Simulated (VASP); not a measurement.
Output of a VASP run:

OUTCAR:
```
 ion  position               nearest neighbor table
   1  0.000  0.000  0.500-   4 2.45   5 2.45   6 2.45   7 2.45   6 2.45   7 2.45   4 2.45   5 2.45
  LATTYP: Found a simple tetragonal cell.
 ALAT       =     3.9816200000
 C/A-ratio  =     1.7423837533
 Subroutine PRICEL returns:
 Original cell was already a primitive cell.
 Subroutine GETGRP returns: Found 16 space group operations
The static configuration has the point symmetry D_4h.
The dynamic configuration has the point symmetry D_4h.
The overall configuration has the point symmetry D_4h.
 Subroutine INISYM returns: Found 16 space group operations
 Subroutine IBZKPT returns following result:
 Found     30 irreducible k-points:

 Following reciprocal coordinates:
            Coordinates               Weight
  0.000000  0.000000  0.000000      1.000000
  0.142857  0.000000  0.000000      4.000000
  0.285714  0.000000  0.000000      4.000000
  0.428571  0.000000  0.000000      4.000000
  0.142857  0.142857  0.000000      4.000000
  0.285714  0.142857  0.000000      8.000000
  0.428571  0.142857  0.000000      8.000000
  0.285714  0.285714  0.000000      4.000000
  0.428571  0.285714  0.000000      8.000000
  0.428571  0.428571  0.000000      4.000000
  0.000000  0.000000  0.250000      2.000000
  0.142857  0.000000  0.250000      8.000000
  0.285714  0.000000  0.250000      8.000000
  0.428571  0.000000  0.250000      8.000000
  0.142857  0.142857  0.250000      8.000000
  0.285714  0.142857  0.250000     16.000000
  0.428571  0.142857  0.250000     16.000000
  0.285714  0.285714  0.250000      8.000000
  0.428571  0.285714  0.250000     16.000000
  0.428571  0.428571  0.250000      8.000000
  0.000000  0.000000  0.500000      1.000000
  0.142857  0.000000  0.500000      4.000000
  0.285714  0.000000  0.500000      4.000000
  0.428571  0.000000  0.500000      4.000000
  0.142857  0.142857  0.500000      4.000000
  0.285714  0.142857  0.500000      8.000000
  0.428571  0.142857  0.500000      8.000000
  0.285714  0.285714  0.500000      4.000000
  0.428571  0.285714  0.500000      8.000000
  0.428571  0.428571  0.500000      4.000000
   k-points           NKPTS =     30   k-points in BZ     NKDIM =     30   number of bands    NBANDS=     80
   number of dos      NEDOS =    301   number of ions     NIONS =      7
   total plane-waves  NPLWV =  23040
   dimension x,y,z NGX =    24 NGY =   24 NGZ =   40
   dimension x,y,z NGXF=    48 NGYF=   48 NGZF=   80
   ions per type =               1   1   5
   PREC   = accura    normal or accurate (medium, high low for compatibility)
   ISTART =      0    job   : 0-new  1-cont  2-samecut
   ICHARG =      2    charge: 1-file 2-atom 10-const
   ISPIN  =      1    spin polarized calculation?
   LNONCOLLINEAR =      T non collinear calculations
   LSORBIT =      T    spin-orbit coupling
   INIWAV =      1    electr: 0-lowe 1-rand  2-diag
   ENCUT  =  300.0 eV  22.05 Ry    4.70 a.u.   5.62  5.62  9.80*2*pi/ulx,y,z
   NELM   =    100;   NELMIN=  2; NELMDL= -5     # of ELM steps
   EDIFF  = 0.1E-05   stopping-criterion for ELM
   LREAL  =      F    real-space projection
   NLSPLINE    = F    spline interpolate recip. space projectors
   LMAXMIX     =    4 max onsite mixed and CHGCAR
   VOSKOWN=      0    Vosko Wilk Nusair interpolation
   EDIFFG = 0.1E-04   stopping-criterion for IOM
   NSW    =      0    number of steps for IOM
   NBLOCK =      1;   KBLOCK =      1    inner block; outer block
   IBRION =     -1    ionic relax: 0-MD 1-quasi-New 2-CG
   NFREE  =      0    steps in history (QN), initial steepest desc. (CG)
   ISIF   =      2    stress and relaxation
   ISYM   =      2    0-nonsym 1-usesym 2-fastsym
   TEIN   =    0.0    initial temperature
   TEBEG  =    0.0;   TEEND  =   0.0 temperature during run
   SMASS  =  -3.00    Nose mass-parameter (am)
   PSTRESS=    0.0 pullay stress
   NELECT =      68.0000    total number of electrons
   EFERMI =   0.00;   METHOD = LEGACY
...
```

### OSZICAR
```
       N       E                     dE             d eps       ncg     rms          rms(c)
DAV:   1     0.553464711596E+03    0.55346E+03   -0.21546E+04  4920   0.144E+03
DAV:   2     0.268188934738E+02   -0.52665E+03   -0.50909E+03  5112   0.419E+02
DAV:   3    -0.421800379221E+02   -0.68999E+02   -0.63525E+02  5112   0.136E+02
DAV:   4    -0.464483258797E+02   -0.42683E+01   -0.41711E+01  5840   0.386E+01
DAV:   5    -0.465829974181E+02   -0.13467E+00   -0.13453E+00  5976   0.681E+00    0.180E+01
DAV:   6    -0.447922851392E+02    0.17907E+01   -0.10177E+01  5232   0.194E+01    0.726E+00
DAV:   7    -0.446271054353E+02    0.16518E+00   -0.81006E-01  5416   0.739E+00    0.459E+00
DAV:   8    -0.445880577028E+02    0.39048E-01   -0.20071E-01  5288   0.473E+00    0.169E+00
DAV:   9    -0.445708268956E+02    0.17231E-01   -0.76080E-02  5272   0.319E+00    0.405E-01
DAV:  10    -0.445698035939E+02    0.10233E-02   -0.69648E-03  5304   0.887E-01    0.247E-01
DAV:  11    -0.445695988176E+02    0.20478E-03   -0.95704E-04  6472   0.216E-01    0.144E-01
DAV:  12    -0.445695853286E+02    0.13489E-04   -0.29492E-04  5840   0.134E-01    0.388E-02
DAV:  13    -0.445695740459E+02    0.11283E-04   -0.63201E-05  5256   0.754E-02    0.159E-02
DAV:  14    -0.445695736333E+02    0.41257E-06   -0.42309E-06  5200   0.192E-02
   1 F= -.44569574E+02 E0= -.44568372E+02  d E =-.240313E-02  mag=    -0.0000    -0.0000     0.0000
```

OUTCAR:
```
------------------------ aborting loop because EDIFF is reached ----------------------------------------
  FORCE on cell =-STRESS in cart. coord.  units (eV):
  Direction    XX          YY          ZZ          XY          YZ          ZX
  --------------------------------------------------------------------------------------
  Total       -2.8157419     -2.8157419     -2.6204745      0.0000000      0.0000000      0.0000000
  in kB      -41.0185384    -41.0185384    -38.1739660      0.0000000      0.0000000      0.0000000
  external PRESSURE =     -40.0703476 kB  Pullay stress =       0.0000000 kB
  volume of cell :      109.98
      direct lattice vectors                 reciprocal lattice vectors
     3.981620000  0.000000000  0.000000000     0.251154053  0.000000000  0.000000000
     0.000000000  3.981620000  0.000000000     0.000000000  0.251154053  0.000000000
     0.000000000  0.000000000  6.937510000     0.000000000  0.000000000  0.144143936
 POSITION                                       TOTAL-FORCE (eV/Angst)
 -----------------------------------------------------------------------------------
      0.00000      0.00000      3.46875         0.000000      0.000000      0.000000
      1.99081      1.99081      0.00000         0.000000      0.000000      0.000000
      0.00000      0.00000      0.00000         0.000000      0.000000      0.000000
      1.99081      0.00000      4.88949         0.000000      0.000000      0.018027
      1.99081      0.00000      2.04802         0.000000      0.000000     -0.018027
      0.00000      1.99081      4.88949         0.000000      0.000000      0.018027
      0.00000      1.99081      2.04802        -0.000000      0.000000     -0.018027
 -----------------------------------------------------------------------------------
    total drift:                                0.000000     -0.000000      0.000000
  FREE ENERGIE OF THE ION-ELECTRON SYSTEM (eV)
  ---------------------------------------------------
  free  energy   TOTEN  =       -44.5695736333 eV

  energy  without entropy=      -44.5671705037  energy(sigma->0) =      -44.56837207

 total charge

# of ion       s       p       d       tot
------------------------------------------
    1        0.739   0.865   0.000   1.604
    2        1.092   1.102  10.078  12.272
    3        0.435   0.462   8.584   9.481
    4        0.462   0.529   8.564   9.555
    5        0.462   0.529   8.564   9.555
    6        0.462   0.529   8.564   9.555
    7        0.462   0.529   8.564   9.555
--------------------------------------------------
tot          4.113   4.545  52.919  61.577

 magnetization (x)

# of ion       s       p       d       tot
------------------------------------------
    1        0.000   0.000   0.000   0.000
    2        0.000   0.000   0.000   0.000
    3       -0.000  -0.000   0.000  -0.000
    4        0.000   0.000   0.000   0.000
    5        0.000   0.000   0.000   0.000
    6        0.000   0.000   0.000   0.000
    7        0.000   0.000   0.000   0.000
--------------------------------------------------
tot         -0.000   0.000   0.000   0.000

 magnetization (y)

# of ion       s       p       d       tot
------------------------------------------
    1        0.000  -0.000   0.000  -0.000
    2       -0.000   0.000   0.000  -0.000
    3        0.000   0.000   0.000   0.000
    4        0.000   0.000   0.000   0.000
    5        0.000   0.000   0.000   0.000
    6        0.000   0.000   0.000   0.000
    7        0.000   0.000   0.000   0.000
--------------------------------------------------
tot         -0.000  -0.000   0.000  -0.000
...
```
(Selected blocks of OUTCAR.)

File POSCAR:
```
SiSnPd5
1
    3.9816200000     0.0000000000     0.0000000000
    0.0000000000     3.9816200000     0.0000000000
    0.0000000000     0.0000000000     6.9375100000
Si Sn Pd
1 1 5
Direct
  0.0000000000   0.0000000000   0.5000000000
  0.5000000000   0.5000000000   0.0000000000
  0.0000000000   0.0000000000   0.0000000000
  0.5000000000   0.0000000000   0.7047900000
  0.5000000000   0.0000000000   0.2952100000
  0.0000000000   0.5000000000   0.7047900000
  0.0000000000   0.5000000000   0.2952100000
```

Q: Write an INCAR and KPOINTS that could have produced this output.

A: One answer among several that fit: the input of the run itself, PBEsol GGA with spin-orbit coupling, plane waves, VASP's PBE PAW potentials (set 64).

KPOINTS:
```
Automatic mesh
0
Gamma
7 7 4
0 0 0
```

### INCAR
```
ALGO  =  Normal
EDIFF  =  1E-6
ENCUT  =  300
GGA  =  PS
GGA_COMPAT  =  .FALSE.
ISIF  =  2
ISMEAR  =  0
LASPH  =  .TRUE.
LCHARG  =  .FALSE.
LMAXMIX  =  4
LNONCOLLINEAR  =  .TRUE.
LORBIT  =  11
LREAL  =  .FALSE.
LSORBIT  =  .TRUE.
LWAVE  =  .FALSE.
MAGMOM  =  21*0.0
NELM  =  100
PREC  =  Accurate
SIGMA  =  0.05
SYSTEM  =  SiSnPd5
```

POTCAR, in this order: Si Sn_d Pd (PBE.64 set). Program: vasp_ncl.

At this cut-off the stress carries a Pulay error, which pulls relaxed volumes low.

The structure comes from a computed database's SiSnPd5 entry (P4/mmm); how it stands against other phases isn't given here. The cell was not relaxed at this level. The run is one of a series of settings (GGA_COMPAT = .FALSE., LNONCOLLINEAR = .TRUE., LSORBIT = .TRUE., MAGMOM = 0.0 0.0 0.0 0.0 0.0 0.0 0.0 0.0 0.0 0.0 0.0 0.0 0.0 0.0 0.0 0.0 0.0 0.0 0.0 0.0 0.0, program vasp_ncl against the base run), some of them coarse on purpose.
